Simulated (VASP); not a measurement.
A cell of Sc (hcp) near equilibrium:

```yaml
crystal:
  lattice:
    - [1.65851, -2.87262, 0.00000]
    - [1.65851, 2.87262, 0.00000]
    - [0.00000, 0.00000, 5.16218]
  atoms:
    - { symbol: Sc, position: [0.33333, 0.66667, 0.25000] }
    - { symbol: Sc, position: [0.66667, 0.33333, 0.75000] }
```

The numbers are results of PBE GGA, VASP's PBE PAW potentials (set 64) (plane waves; VASP), not measurements.

| run | ΔE (meV/atom) | σxx | σyy | σzz | largest shear component, with its sign (GPa) | largest force (eV/Å) |
|---|---|---|---|---|---|---|
| as it is | 0.0 | 0.03 | 0.03 | 0.10 | 0.00 | 0.000 |
| after one change | 25.1 | 0.18 | 0.18 | 0.92 | 0.00 | 0.666 |
Stress is in GPa, positive when the cell is compressed.

**Question.** Which change was made?
A) uniaxial strain of +3.0 % along y
B) isotropic strain of +3.0 %
C) biaxial strain of +4.0 % in the xy plane
D) atom 2 (Sc) moved by 0.150 Å along z

**Answer.** D, atom 2 (Sc) moved by 0.150 Å along z

The crystal is elemental Sc in the hcp structure.
